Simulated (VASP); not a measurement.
# Al32SiP31 (a cell with a defect) in VASP: a series of runs

The runs below take Al32SiP31 (a cell with a defect) through single point, with LDA, PBE, PBEsol.

Program: VASP 6.6.1. These are calculated values, not measurements. Logs are shortened: lines on timing, memory, paths and dates and some standing lists are left out, and cuts for length are marked.

### Step 1. The cell of the first run

The cell holds a defect, 64 atoms: a = 10.940 Å, b = 10.940 Å, c = 10.940 Å, α = 90.00°, β = 90.00°, γ = 90.00°.

### Step 2. Single point, LDA

The input, INCAR:

```
PREC = Accurate
ENCUT = 400
EDIFF = 1E-6
ISMEAR = -1
SIGMA = 0.05
LREAL = Auto
LASPH = True
NELM = 120
ALGO = Normal
ISIF = 2
LWAVE = False
LCHARG = False
NBANDS = 166
NELECT = 256.0
ISYM = 0
GGA_COMPAT = False
```

The input, KPOINTS:

```
Automatic mesh
0
Gamma
  1 1 1
  0.25 0.25 0.25
```

The input, POSCAR:

```
Al32SiP31
1.0
   10.9400000000      0.0000000000      0.0000000000
    0.0000000000     10.9400000000      0.0000000000
    0.0000000000      0.0000000000     10.9400000000
Al P Si
32 31 1
Direct
    0.9997360000      0.0000910000      0.0000310000
    0.0006450000      0.0008890000      0.5006250000
    0.0006010000      0.5007400000      0.0007880000
    0.9994730000      0.5003390000      0.5002590000
    0.5003170000      0.0010050000      0.0009700000
    0.5001310000      0.9995780000      0.5003740000
    0.5001300000      0.5004520000      0.9995360000
    0.5004430000      0.5004130000      0.5004530000
    0.2502050000      0.2505710000      0.0002520000
    0.2498320000      0.2500640000      0.5007100000
    0.2492490000      0.7502810000      0.0010290000
    0.2508980000      0.7503170000      0.5003090000
    0.7498870000      0.2496230000      0.0008710000
    0.7501120000      0.2509970000      0.5001960000
    0.7497400000      0.7500660000      0.9991670000
    0.7504740000      0.7504980000      0.4995190000
    0.2502360000      0.0003360000      0.2505490000
    0.2492050000      0.0010510000      0.7501880000
    0.2498320000      0.5007730000      0.2500060000
    0.2509040000      0.5004160000      0.7503040000
    0.7498910000      0.0009120000      0.2495290000
    0.7497680000      0.9992910000      0.7500300000
    0.7501200000      0.5003260000      0.2510350000
    0.7503490000      0.4995290000      0.7502860000
    0.0000350000      0.2505240000      0.2504350000
    0.0006980000      0.2495830000      0.7501050000
    0.0007140000      0.7502020000      0.2495130000
    0.9989510000      0.7500880000      0.7499930000
    0.5004610000      0.2500210000      0.2499750000
    0.5000630000      0.2511960000      0.7502700000
    0.5001020000      0.7503410000      0.2512190000
    0.4990980000      0.7508930000      0.7507650000
    0.1250930000      0.1253370000      0.1252720000
    0.1252790000      0.1255750000      0.6252120000
    0.1252780000      0.6252720000      0.1254880000
    0.1252100000      0.6254070000      0.6253600000
    0.6250510000      0.1255670000      0.1254880000
    0.6251180000      0.1254980000      0.6253590000
    0.6251260000      0.6254220000      0.1254470000
    0.3752270000      0.3754840000      0.1254170000
    0.3739350000      0.3742510000      0.6247390000
    0.3751040000      0.8755310000      0.1255370000
    0.3733680000      0.8772420000      0.6261310000
    0.8752790000      0.3753710000      0.1253450000
    0.8769110000      0.3737020000      0.6259690000
    0.8749690000      0.8752150000      0.1250000000
    0.8764470000      0.8767630000      0.6243770000
    0.3752470000      0.1255040000      0.3754420000
    0.3750770000      0.1255500000      0.8754690000
    0.3739840000      0.6247350000      0.3742060000
    0.3734210000      0.6262370000      0.8771920000
    0.8753050000      0.1254120000      0.3752280000
    0.8749760000      0.1251230000      0.8751840000
    0.8769500000      0.6260750000      0.3736700000
    0.8763630000      0.6244100000      0.8765720000
    0.1253300000      0.3754220000      0.3753540000
    0.1252060000      0.3754020000      0.8754200000
    0.1252380000      0.8754740000      0.3753250000
    0.1247640000      0.8752670000      0.8752300000
    0.6245990000      0.3740900000      0.3740320000
    0.6258810000      0.3738770000      0.8769980000
    0.6259380000      0.8770750000      0.3738220000
    0.6240940000      0.8768970000      0.8768160000
    0.6253330000      0.6261710000      0.6259780000
```

Potentials or basis: VASP PAW LDA potentials, release 64 (Al, P, Si).

Run with:

```console
> cat potpaw_LDA.64/Al/POTCAR potpaw_LDA.64/P/POTCAR potpaw_LDA.64/Si/POTCAR > POTCAR
> mpirun -np 1 vasp_std > vasp.out
```

OUTCAR:

```text
PREC = Accurate
   ENCUT = 400
   EDIFF = 1E-6
   ISMEAR = -1
   LREAL = Auto
   LASPH = True
   NELM = 120
   ISIF = 2
   NELECT = 256.0
   ISYM = 0

 ion  position               nearest neighbor table
   1  1.000  0.000  0.000-  46 2.37  53 2.37  59 2.37  33 2.37
   2  0.001  0.001  0.501-  47 2.35  34 2.36  52 2.37  58 2.37
   3  0.001  0.501  0.001-  55 2.35  35 2.36  44 2.37  57 2.37
   4  0.999  0.500  0.500-  54 2.37  45 2.37  56 2.37  36 2.37
   5  0.500  0.001  0.001-  63 2.35  37 2.36  42 2.37  49 2.37
   6  0.500  1.000  0.500-  43 2.37  62 2.37  48 2.37  38 2.37
[... 56 lines left out ...]
  63  0.624  0.877  0.877-   5 2.35  15 2.37  22 2.37  32 2.38
  64  0.625  0.626  0.626-  32 2.37  16 2.37  24 2.37   8 2.38

IMPORTANT INFORMATION: All symmetrisations will be switched off!
NOSYMM: (Re-)initialisation of all symmetry stuff for point group C_1.

----------------------------------------------------------------------------------------

                                     Primitive cell

  volume of cell :    1309.3386

  direct lattice vectors                    reciprocal lattice vectors
    10.940000000  0.000000000  0.000000000     0.091407678  0.000000000  0.000000000
     0.000000000 10.940000000  0.000000000     0.000000000  0.091407678  0.000000000
     0.000000000  0.000000000 10.940000000     0.000000000  0.000000000  0.091407678

  length of vectors
    10.940000000 10.940000000 10.940000000     0.091407678  0.091407678  0.091407678

  position of ions in fractional coordinates (direct lattice)
     0.999736000  0.000091000  0.000031000
     0.000645000  0.000889000  0.500625000
     0.000601000  0.500740000  0.000788000
     0.999473000  0.500339000  0.500259000
     0.500317000  0.001005000  0.000970000
     0.500131000  0.999578000  0.500374000
[... 56 lines left out ...]
     0.624094000  0.876897000  0.876816000
     0.625333000  0.626171000  0.625978000

  ion indices of the primitive-cell ions
   primitive index   ion index
                 1           1
                 2           2
                 3           3
                 4           4
                 5           5
                 6           6
[... 56 lines left out ...]
                63          63
                64          64

----------------------------------------------------------------------------------------

 KPOINTS: Automatic mesh

Automatic generation of k-mesh.
 Grid dimensions read from file:
 generate k-points for:    1    1    1

 Generating k-lattice:

[... 43 lines left out ...]
   NSW    =      0    number of steps for IOM
   IBRION =     -1    ionic relax: 0-MD 1-quasi-New 2-CG
   NFREE  =      0    steps in history (QN), initial steepest desc. (CG)
   ISIF   =      2    stress and relaxation
   ISYM   =      0    0-nonsym 1-usesym 2-fastsym
   POTIM  = 0.5000    time-step for ionic-motion
   TEBEG  =    0.0;   TEEND  =   0.0 temperature during run
   PSTRESS=    0.0 pullay stress
   NELECT =     256.0000    total number of electrons
   NUPDOWN=      -1.0000    fix difference up-down
   EMIN   =  10.00;   EMAX   =-10.00  energy-range for DOS
   EFERMI =   0.00;   METHOD = LEGACY
   ISMEAR =    -1;   SIGMA  =   0.05  broadening in eV -4-tet -1-fermi 0-gaus
   EFERMI_NEDOS =   21; number of points for ismear=-14 and -15
   IALGO  =     38    algorithm
   IMIX   =      4    mixing-type and parameters
     AMIX     =   0.40;   BMIX     =  1.00
     AMIX_MAG =   1.60;   BMIX_MAG =  1.00
  volume/ion in A,a.u.               =      20.46       138.06
  Fermi-wavevector in a.u.,A,eV,Ry     =   0.950176  1.795573 12.283814  0.902835
  Thomas-Fermi vector in A             =   2.078528
   LORBIT       =      0    0 simple, 1 ext, 2 COOP (PROOUT), +10 PAW based schemes
   GGA     = CA    functional components
   LHFCALC =     F    Hartree Fock is set to
   AEXX    =    0.0000 exact exchange contribution
   IVDW    =     0    specifies the selected vdW correction
   LEPSILON=     F    determine dielectric tensor
   LRPA    =     F    only Hartree local field effects (RPA)
 non-spin polarized calculation
  energy-cutoff  :      400.00
  volume of cell :     1309.34
 maximum number of plane-waves:     23790
   NGX = 35   NGY = 35   NGZ = 35

 number of electron     256.0000088 magnetization

 Free energy of the ion-electron system (eV)
  ---------------------------------------------------
  ext. energy  EPLUGINS =         0.00000000
  ---------------------------------------------------
  free energy    TOTEN  =      -357.65856957 eV

  energy without entropy =     -357.65856919  energy(sigma->0) =     -357.65856938

 E-fermi :   5.4563     XC(G=0):  -9.4415

 val. band max:        4.6269967081   @ k =  -0.2500   0.2500   0.2500
 cond. band min:       6.3093502822   @ k =   0.2500   0.2500   0.2500
 fundamental gap:      1.6823535741
 Fermi energy:         5.4562937857

 k-point     1 :       0.2500    0.2500    0.2500
  band No.  band energies     occupation
      1      -6.9203      2.00000
      2      -6.4983      2.00000
      3      -6.4980      2.00000
      4      -6.4289      2.00000
      5      -6.1036      2.00000
      6      -6.1032      2.00000
[... 561 lines left out ...]
    139       7.5402      0.00000
    140       7.5408      0.00000
 [bands above 140 left out]

------------------------ aborting loop because EDIFF is reached ----------------------------------------

  FORCE on cell =-STRESS in cart. coord.  units (eV):
  Direction    XX          YY          ZZ          XY          YZ          ZX
  --------------------------------------------------------------------------------------
  -------------------------------------------------------------------------------------
  Total       -1.3297421     -1.3250706     -1.3292733     -0.2441965     -0.2316863     -0.2592135
  in kB       -1.6271442     -1.6214279     -1.6265705     -0.2988121     -0.2835038     -0.3171876
  external PRESSURE =      -1.6250475 kB  Pullay stress =       0.0000000 kB

 VOLUME and BASIS-vectors are now :
 -----------------------------------------------------------------------------
  energy-cutoff  :      400.00
  volume of cell :     1309.34
      direct lattice vectors                 reciprocal lattice vectors
    10.940000000  0.000000000  0.000000000     0.091407678  0.000000000  0.000000000
     0.000000000 10.940000000  0.000000000     0.000000000  0.091407678  0.000000000
     0.000000000  0.000000000 10.940000000     0.000000000  0.000000000  0.091407678

 POSITION                                       TOTAL-FORCE (eV/Angst)
 -----------------------------------------------------------------------------------
     10.93711      0.00100      0.00034         0.011856      0.006202      0.006082
      0.00706      0.00973      5.47684         0.008724      0.006069      0.011879
      0.00657      5.47810      0.00862         0.007522      0.012498      0.004239
     10.93423      5.47371      5.47283         0.007741      0.008966      0.012483
      5.47347      0.01099      0.01061         0.011807      0.006603      0.004275
      5.47143     10.93538      5.47409         0.009671      0.011412      0.009718
[... 56 lines left out ...]
      6.82759      9.59325      9.59237        -0.007116      0.002131      0.001120
      6.84114      6.85031      6.84820        -0.005486     -0.035023     -0.030084
 -----------------------------------------------------------------------------------
    total drift:                               -0.004267     -0.021817     -0.019654

  FREE ENERGIE OF THE ION-ELECTRON SYSTEM (eV)
  ---------------------------------------------------
  free  energy   TOTEN  =      -357.6585695704 eV

  energy  without entropy=     -357.6585691899  energy(sigma->0) =     -357.65856938
```

It took 16 min on 1 thread of AMD EPYC 7R43 (Zen 3), shared host; peak memory 0.76 GiB.

What came out:

| Item | Value |
| --- | --- |
| Free energy | -357.6586 eV |
| Largest force | 0.046 eV/Å |

Forces in eV/Å, atoms in the order of the input:
```
Al   0.012  0.006  0.006
Al   0.009  0.006  0.012
Al   0.008  0.012  0.004
Al   0.008  0.009  0.012
Al   0.012  0.007  0.004
Al   0.010  0.011  0.010
Al   0.010  0.008  0.011
Al   0.002  0.015  0.009
Al   0.014  0.011  0.007
Al   0.008  0.007  0.009
Al   0.016 -0.001  0.003
Al   0.006  0.013  0.015
Al  -0.002  0.017  0.002
Al   0.014  0.010  0.017
Al   0.013  0.010  0.012
Al  -0.001  0.007  0.022
Al   0.012  0.007  0.007
Al   0.018  0.005  0.002
Al   0.009  0.009  0.004
Al   0.005  0.013  0.015
Al   0.000  0.004  0.013
Al   0.011  0.012  0.012
Al   0.013  0.014  0.003
Al   0.000  0.027  0.012
Al   0.011  0.012  0.008
Al   0.006  0.017  0.002
Al   0.006 -0.001  0.013
Al   0.014  0.010  0.014
Al   0.007  0.008  0.004
Al   0.015  0.005  0.017
Al   0.014  0.013  0.000
Al   0.017  0.005  0.008
P   -0.010 -0.008 -0.006
P   -0.016 -0.012  0.000
P   -0.016  0.001 -0.010
P   -0.009 -0.009 -0.011
P    0.001 -0.012 -0.010
P   -0.009 -0.009 -0.011
P   -0.009 -0.009 -0.007
P   -0.013 -0.012 -0.010
P   -0.013 -0.015 -0.017
P   -0.011 -0.010 -0.007
P   -0.009 -0.016 -0.007
P   -0.011 -0.012 -0.005
P   -0.016 -0.009 -0.010
P   -0.005 -0.004 -0.003
P    0.006  0.006 -0.009
P   -0.014 -0.011 -0.011
P   -0.012 -0.010 -0.010
P   -0.015 -0.016 -0.014
P   -0.010 -0.006 -0.017
P   -0.012 -0.009 -0.009
P   -0.004 -0.006 -0.004
P   -0.017 -0.006 -0.008
P    0.008 -0.009  0.007
P   -0.014 -0.013 -0.012
P   -0.009 -0.010 -0.010
P   -0.011 -0.008 -0.010
P   -0.005 -0.003 -0.005
P   -0.014 -0.010 -0.008
P   -0.004 -0.016 -0.013
P   -0.005 -0.012 -0.014
P   -0.007  0.002  0.001
Si  -0.005 -0.035 -0.030
```

Levels at points of the mesh, in eV from the Fermi level:
```csv
k point,band 124,band 125,band 126,band 127,band 128,band 129,band 130,band 131,band 132,band 133
"(0.25, 0.25, 0.25)",-1.35,-1.35,-1.20,-0.85,-0.84,0.85,0.85,0.86,1.56,1.56
```

Caveat: the cell carries a net charge on a neutralising background, which shifts energy and pressure; the cell is charged against a uniform background, so pressure and absolute levels hang on convention.

### Step 3. Single point, PBE

The input, INCAR:

```
PREC = Accurate
ENCUT = 400
EDIFF = 1E-6
ISMEAR = -1
SIGMA = 0.05
LREAL = Auto
LASPH = T
NELM = 120
ALGO = Normal
ISIF = 2
LWAVE = F
LCHARG = F
GGA = PE
NELECT = 256.0
ISYM = 0
NBANDS = 166
GGA_COMPAT = F
```

KPOINTS is that of step 2.

POSCAR is that of step 2.

Potentials or basis: VASP PAW PBE potentials, release 64 (Al, P, Si).

Run with:

```console
> cat potpaw_PBE.64/Al/POTCAR potpaw_PBE.64/P/POTCAR potpaw_PBE.64/Si/POTCAR > POTCAR
> mpirun -np 1 vasp_std > vasp.out
```

Wall time 21 min (1 thread of AMD EPYC 7R43 (Zen 3), shared host); peak memory 0.88 GiB.

The run converged. Its results:

- Free energy: -324.3611 eV
- Largest force: 0.047 eV/Å

Forces in eV/Å, atoms in the order of the input:
```
Al   0.012  0.007  0.007
Al   0.009  0.006  0.006
Al   0.008  0.007  0.004
Al   0.005  0.011  0.015
Al   0.006  0.007  0.004
Al   0.012  0.008  0.012
Al   0.012  0.010  0.008
Al   0.009  0.022  0.016
Al   0.014  0.012  0.007
Al   0.008  0.007  0.004
Al   0.017  0.006  0.003
Al   0.009  0.011  0.017
Al   0.005  0.017  0.002
Al   0.013  0.013  0.019
Al   0.011  0.009  0.009
Al  -0.008  0.000  0.028
Al   0.013  0.008  0.008
Al   0.018  0.005  0.009
Al   0.009  0.004  0.004
Al   0.008  0.015  0.014
Al   0.006  0.004  0.013
Al   0.010  0.009  0.011
Al   0.012  0.016  0.007
Al  -0.007  0.033  0.005
Al   0.011  0.012  0.008
Al   0.006  0.017  0.008
Al   0.006  0.006  0.013
Al   0.011  0.009  0.013
Al   0.002  0.008  0.004
Al   0.017  0.009  0.016
Al   0.016  0.012  0.003
Al   0.023 -0.002  0.001
P   -0.010 -0.009 -0.007
P   -0.016 -0.012 -0.001
P   -0.016  0.001 -0.010
P   -0.009 -0.010 -0.012
P    0.001 -0.012 -0.010
P   -0.010 -0.009 -0.012
P   -0.010 -0.010 -0.007
P   -0.014 -0.013 -0.010
P   -0.012 -0.014 -0.013
P   -0.012 -0.010 -0.008
P   -0.007 -0.017 -0.012
P   -0.011 -0.013 -0.005
P   -0.018 -0.008 -0.015
P   -0.005 -0.004 -0.003
P    0.004  0.005 -0.005
P   -0.015 -0.012 -0.012
P   -0.013 -0.011 -0.010
P   -0.014 -0.012 -0.013
P   -0.009 -0.011 -0.019
P   -0.012 -0.010 -0.010
P   -0.004 -0.006 -0.004
P   -0.019 -0.011 -0.007
P    0.007 -0.004  0.006
P   -0.014 -0.014 -0.013
P   -0.010 -0.011 -0.010
P   -0.011 -0.008 -0.010
P   -0.005 -0.003 -0.005
P   -0.010 -0.008 -0.006
P   -0.009 -0.014 -0.015
P   -0.010 -0.013 -0.012
P   -0.002  0.001  0.000
Si  -0.005 -0.035 -0.030
```

Levels at points of the mesh, in eV from the Fermi level:
```tsv
k point	band 125	band 126	band 127	band 128	band 129	band 130	band 131	band 132
(0.25, 0.25, 0.25)	-1.42	-1.24	-0.90	-0.90	0.91	0.91	0.92	1.61
```

Caveat: the cell carries a net charge on a neutralising background, which shifts energy and pressure; the cell is charged against a uniform background, so pressure and absolute levels hang on convention.

[end of part 1 of 3]
